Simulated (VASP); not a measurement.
# HW2CS4 in VASP: notebook, part 2 of 3

VASP 6.6.1.

### Step 4. Single point, PBE

Input file INCAR:

```
PREC = Accurate
ENCUT = 520
EDIFF = 1E-7
ISMEAR = 0
SIGMA = 0.05
LREAL = Auto
LASPH = True
NELM = 100
ALGO = Fast
ISIF = 2
LWAVE = False
LCHARG = False
GGA = PE
NBANDS = 71
```

Input file KPOINTS:

```
regular mesh
0
Gamma
  2 2 1
```

Input file POSCAR:

```
HW2CS4
1.0
    6.3600000000      0.0000000000      0.0000000000
   -3.1800000000      5.5079220000      0.0000000000
    0.0000000000      0.0000000000     14.1500000000
W S C H
4 8 2 2
Direct
   -0.0281556841     -0.0094478462      0.1305573852
   -0.0281250387      0.4906587276      0.1305607774
    0.4718399251     -0.0094324139      0.1305879859
    0.4718863676      0.4906447477      0.1305774558
    0.3051764818      0.1572671145      0.2415688339
    0.3052180238      0.1572734690      0.0195769611
    0.3051645981      0.6572493220      0.2415946290
    0.3052139801      0.6572952558      0.0195621908
    0.8052422399      0.1572958005      0.2415669258
    0.8051728459      0.1572633018      0.0195792933
    0.8051984184      0.6572741952      0.2415943463
    0.8051759793      0.6572654805      0.0195460071
    0.7250218820      0.5040610597      0.5645093993
    0.5360956185      0.4101270860      0.5213248763
    0.8925946187      0.5873165960      0.6028804947
    0.3685656909      0.3269191176      0.4829283392
```

Launch:

```bash
$ cat potpaw_PBE.64/W_sv/POTCAR potpaw_PBE.64/S/POTCAR potpaw_PBE.64/C/POTCAR potpaw_PBE.64/H/POTCAR > POTCAR
$ mpirun -np 1 vasp_std > vasp.out
```

Run time: 6.3 min. Hardware: 1 thread of AMD EPYC 7R13 (Zen 3), shared host; peak memory 0.55 GiB.

The run converged. Its results:

```yaml
Free_energy: -117.8992 eV
Largest_force: 0.111 eV/Å
Band_gap_on_the_k_mesh: 2.36 eV, indirect (least direct gap 2.89 eV)
```

Forces on the atoms (eV/Å):
```
W   -0.011 -0.004 -0.004
W   -0.006 -0.005  0.002
W    0.013  0.004  0.004
W    0.008  0.008 -0.003
S   -0.005 -0.003  0.000
S    0.000  0.000  0.000
S   -0.003 -0.002  0.003
S    0.000  0.000 -0.001
S   -0.001  0.000  0.005
S   -0.001  0.000 -0.005
S    0.002  0.002  0.002
S   -0.001 -0.001 -0.005
C    0.084  0.046  0.056
C   -0.078 -0.042 -0.048
H   -0.012 -0.007 -0.009
H    0.013  0.004  0.003
```

Levels at points of the mesh, in eV from the valence-band top:
| k point | band 54 | band 55 | band 56 | band 57 | band 58 | band 59 | band 60 | band 61 |
| --- | --- | --- | --- | --- | --- | --- | --- | --- |
| (0.00, 0.00, 0.00) | -0.88 | -0.87 | -0.87 | 0.00 | 2.93 | 2.93 | 2.94 | 2.95 |
| (0.50, 0.00, 0.00) | -0.81 | -0.80 | -0.53 | -0.53 | 2.36 | 2.37 | 2.50 | 2.50 |
| (0.00, 0.50, 0.00) | -0.81 | -0.80 | -0.53 | -0.53 | 2.37 | 2.37 | 2.49 | 2.50 |
| (0.50, 0.50, 0.00) | -0.80 | -0.80 | -0.53 | -0.53 | 2.36 | 2.37 | 2.49 | 2.50 |

Caveat: the k mesh is coarse (spacing up to 0.57 Å⁻¹), so the values aren't converged; the standard files for N, O and F lose accuracy on very short bonds; spin-orbit coupling is left out, which moves the levels of the heavy elements. PBE gaps usually lie below the measured ones, often by a third to a half.

### Step 5. Single point, PBE

Input file INCAR:

```
SYSTEM = HW2CS4
PREC = Accurate ; ENCUT = 520
EDIFF = 1E-7 ; ISMEAR = 0
SIGMA = 0.05 ; LREAL = Auto
LASPH = .TRUE. ; NELM = 100
ALGO = Fast ; ISIF = 2
LWAVE = .FALSE. ; LCHARG = .TRUE.
GGA = PE ; LELF = .TRUE.
LVHAR = .TRUE. ; NBANDS = 71
```

Input file KPOINTS:

```
regular mesh
0
G
  2 2 1
  0 0 0
```

Input file POSCAR:

```
HW2CS4
1.0
    6.3600000000      0.0000000000      0.0000000000
   -3.1800000000      5.5079220000      0.0000000000
    0.0000000000      0.0000000000     14.1500000000
W S C H
4 8 2 2
Direct
   -0.0281600749     -0.0094324139      0.1305879859
   -0.0281136324      0.4906447477      0.1305774558
    0.4718443159     -0.0094478462      0.1305573852
    0.4718749613      0.4906587276      0.1305607774
    0.3052422399      0.1572958005      0.2415669258
    0.3051728459      0.1572633018      0.0195792933
    0.3051984184      0.6572741952      0.2415943463
    0.3051759793      0.6572654805      0.0195460071
    0.8051764818      0.1572671145      0.2415688339
    0.8052180238      0.1572734690      0.0195769611
    0.8051645981      0.6572493220      0.2415946290
    0.8052139801      0.6572952558      0.0195621908
    0.8916885487      0.5040610597      0.5645093993
    0.7027622852      0.4101270860      0.5213248763
    1.0592612854      0.5873165960      0.6028804947
    0.5352323575      0.3269191176      0.4829283392
```

Potentials or basis: VASP PAW PBE potentials, release 64 (W_sv, S, C, H).

Launch:

```bash
$ cat potpaw_PBE.64/W_sv/POTCAR potpaw_PBE.64/S/POTCAR potpaw_PBE.64/C/POTCAR potpaw_PBE.64/H/POTCAR > POTCAR
$ mpirun -np 1 vasp_std > vasp.out
```

OUTCAR:

```text
SYSTEM = HW2CS4
   PREC = Accurate
   ENCUT = 520
   EDIFF = 1E-7
   ISMEAR = 0
   LREAL = Auto
   LASPH = .TRUE.
   NELM = 100
   ISIF = 2
   GGA = PE

 ion  position               nearest neighbor table
   1  0.972  0.991  0.131-   9 2.42  12 2.42  11 2.42  10 2.42   6 2.42   5 2.42   4 3.18   2 3.18
                             3 3.18   3 3.18   2 3.18   4 3.18
   2  0.972  0.491  0.131-   7 2.42  12 2.42   9 2.42   8 2.42  11 2.42  10 2.42   3 3.18   1 3.18
                             4 3.18   4 3.18   1 3.18   3 3.18
   3  0.472  0.991  0.131-   8 2.42  10 2.42   6 2.42   9 2.42   7 2.42   5 2.42   4 3.18   2 3.18
                             1 3.18   1 3.18   2 3.18   4 3.18
   4  0.472  0.491  0.131-  12 2.42   8 2.42   6 2.42  11 2.42   7 2.42   5 2.42   3 3.18   1 3.18
                             2 3.18   2 3.18   1 3.18   3 3.18
   5  0.305  0.157  0.242-   1 2.42   3 2.42   4 2.42
   6  0.305  0.157  0.020-   3 2.42   1 2.42   4 2.42
   7  0.305  0.657  0.242-   2 2.42   3 2.42   4 2.42
   8  0.305  0.657  0.020-   3 2.42   4 2.42   2 2.42
   9  0.805  0.157  0.242-   1 2.42   3 2.42   2 2.42
  10  0.805  0.157  0.020-   3 2.42   1 2.42   2 2.42
  11  0.805  0.657  0.242-   1 2.42   4 2.42   2 2.42
  12  0.805  0.657  0.020-   1 2.42   4 2.42   2 2.42
  13  0.892  0.504  0.565-  15 1.07  14 1.21
  14  0.703  0.410  0.521-  16 1.07  13 1.21
  15  0.059  0.587  0.603-  13 1.07
  16  0.535  0.327  0.483-  14 1.07

  LATTYP: Found a hexagonal cell.
 ALAT       =     6.3600000000
 C/A-ratio  =     2.2248427673

  Lattice vectors:

 A1 = (   6.3600000000,   0.0000000000,   0.0000000000)
 A2 = (  -3.1800000000,   5.5079220000,   0.0000000000)
 A3 = (   0.0000000000,   0.0000000000,  14.1500000000)

Analysis of symmetry for initial positions (statically):
=====================================================================
 Subroutine PRICEL returns:
 Original cell was already a primitive cell.

 Routine SETGRP: Setting up the symmetry group for a
 hexagonal supercell.

[... 151 lines left out ...]
   LHFCALC =     F    Hartree Fock is set to
   AEXX    =    0.0000 exact exchange contribution
   IVDW    =     0    specifies the selected vdW correction
   LEPSILON=     F    determine dielectric tensor
   LRPA    =     F    only Hartree local field effects (RPA)
 non-spin polarized calculation
 RMM-DIIS sequential band-by-band and
 Gauss-broadening in eV      SIGMA  =   0.05
  energy-cutoff  :      520.00
  volume of cell :      495.68
 maximum number of plane-waves:     13368
 NGX is ok and might be reduce to    48
   NGX = 23   NGY = 23   NGZ = 53

 number of electron     114.0000002 magnetization

 Free energy of the ion-electron system (eV)
  ---------------------------------------------------
  ext. energy  EPLUGINS =         0.00000000
  ---------------------------------------------------
  free energy    TOTEN  =      -117.89960717 eV

  energy without entropy =     -117.89960717  energy(sigma->0) =     -117.89960717

 E-fermi :   0.4679     XC(G=0):  -6.3825

 val. band max:        0.0166649087   @ k =   0.0000   0.0000   0.0000
 cond. band min:       2.3745636662   @ k =   0.5000  -0.0000   0.0000
 fundamental gap:      2.3578987575
 Fermi energy:         0.4678851874

 k-point     1 :       0.0000    0.0000    0.0000
  band No.  band energies     occupation
      1     -73.9405      2.00000
      2     -73.9244      2.00000
      3     -73.9240      2.00000
      4     -73.9226      2.00000
      5     -38.3582      2.00000
      6     -38.3569      2.00000
[... 277 lines left out ...]
     68       3.4974      0.00000
     69       3.5199      0.00000
 [bands above 69 left out]

------------------------ aborting loop because EDIFF is reached ----------------------------------------

  FORCE on cell =-STRESS in cart. coord.  units (eV):
  Direction    XX          YY          ZZ          XY          YZ          ZX
  --------------------------------------------------------------------------------------
  -------------------------------------------------------------------------------------
  Total        0.7202755      0.7350172     -0.1141164     -0.0080401      0.0054756      0.0289933
  in kB        2.3281334      2.3757830     -0.3688564     -0.0259878      0.0176987      0.0937146
  external PRESSURE =       1.4450200 kB  Pullay stress =       0.0000000 kB

 VOLUME and BASIS-vectors are now :
 -----------------------------------------------------------------------------
  energy-cutoff  :      520.00
  volume of cell :      495.68
      direct lattice vectors                 reciprocal lattice vectors
     6.360000000  0.000000000  0.000000000     0.157232704  0.090778337  0.000000000
    -3.180000000  5.507922000  0.000000000     0.000000000  0.181556674  0.000000000
     0.000000000  0.000000000 14.150000000     0.000000000  0.000000000  0.070671378

 POSITION                                       TOTAL-FORCE (eV/Angst)
 -----------------------------------------------------------------------------------
      3.03090      5.45597      1.84782        -0.012288     -0.003331     -0.001887
      4.62095      2.70243      1.84767        -0.005574     -0.006097      0.003651
     -0.14903      5.45588      1.84739         0.013106      0.003765      0.001885
      1.44083      2.70251      1.84744         0.006711      0.008684     -0.004310
      1.44114      0.86637      3.41817        -0.002294     -0.001522      0.002843
      1.44080      0.86619      0.27705        -0.000602     -0.000047      0.000454
[... 8 lines left out ...]
     -1.49077      3.23489      8.53076        -0.012449     -0.006846     -0.009003
      2.36447      1.80065      6.83344         0.008976      0.002864      0.004155
 -----------------------------------------------------------------------------------
    total drift:                               -0.011706     -0.005283      0.007208

  FREE ENERGIE OF THE ION-ELECTRON SYSTEM (eV)
  ---------------------------------------------------
  free  energy   TOTEN  =      -117.8996071722 eV

  energy  without entropy=     -117.8996071722  energy(sigma->0) =     -117.89960717
```

OSZICAR:

```text
N       E                     dE             d eps       ncg     rms          rms(c)
DAV:   1     0.108169102841E+04    0.10817E+04   -0.58747E+04   640   0.141E+03
DAV:   2    -0.360520095152E+02   -0.11177E+04   -0.10870E+04   700   0.352E+02
DAV:   3    -0.124010882819E+03   -0.87959E+02   -0.87074E+02   688   0.978E+01
[... 13 lines left out ...]
RMM:  17    -0.117899607970E+03    0.12134E-05   -0.46535E-05   745   0.167E-02    0.102E-02
RMM:  18    -0.117899605909E+03    0.20605E-05   -0.15943E-05   787   0.106E-02    0.639E-03
RMM:  19    -0.117899606502E+03   -0.59248E-06   -0.66259E-06   806   0.644E-03    0.358E-03
RMM:  20    -0.117899607179E+03   -0.67679E-06   -0.19373E-06   702   0.324E-03    0.340E-03
RMM:  21    -0.117899607172E+03    0.64992E-08   -0.68021E-07   581   0.220E-03
   1 F= -.11789961E+03 E0= -.11789961E+03  d E =-.301604E-37
```

Run time: 7.4 min. Hardware: 1 thread of AMD EPYC 7R13 (Zen 3), shared host; peak memory 0.55 GiB.

What came out:

```
Free energy            : -117.8996 eV
Largest force          : 0.111 eV/Å
Band gap on the k mesh : 2.36 eV, indirect (least direct gap 2.89 eV)
```

Forces on the atoms (eV/Å):
```
W   -0.012 -0.003 -0.002
W   -0.006 -0.006  0.004
W    0.013  0.004  0.002
W    0.007  0.009 -0.004
S   -0.002 -0.002  0.003
S   -0.001  0.000  0.000
S   -0.003 -0.001  0.002
S   -0.001 -0.001 -0.001
S    0.000  0.001  0.007
S   -0.001  0.000 -0.005
S    0.002  0.002  0.000
S   -0.001  0.000 -0.004
C    0.085  0.046  0.056
C   -0.076 -0.043 -0.052
H   -0.012 -0.007 -0.009
H    0.009  0.003  0.004
```

Levels at points of the mesh, in eV from the valence-band top:
```csv
k point,band 55,band 56,band 57,band 58,band 59,band 60
"(0.00, 0.00, 0.00)",-0.87,-0.87,0.00,2.93,2.94,2.95
"(0.50, 0.00, 0.00)",-0.80,-0.53,-0.53,2.36,2.37,2.49
"(0.00, 0.50, 0.00)",-0.80,-0.53,-0.53,2.37,2.37,2.49
"(0.50, 0.50, 0.00)",-0.80,-0.53,-0.53,2.36,2.37,2.49
```

Caveat: the k mesh is coarse (spacing up to 0.57 Å⁻¹), so the values aren't converged; the standard files for N, O and F lose accuracy on very short bonds; spin-orbit coupling is left out, which moves the levels of the heavy elements.

(Continued in part 3 of 3.)
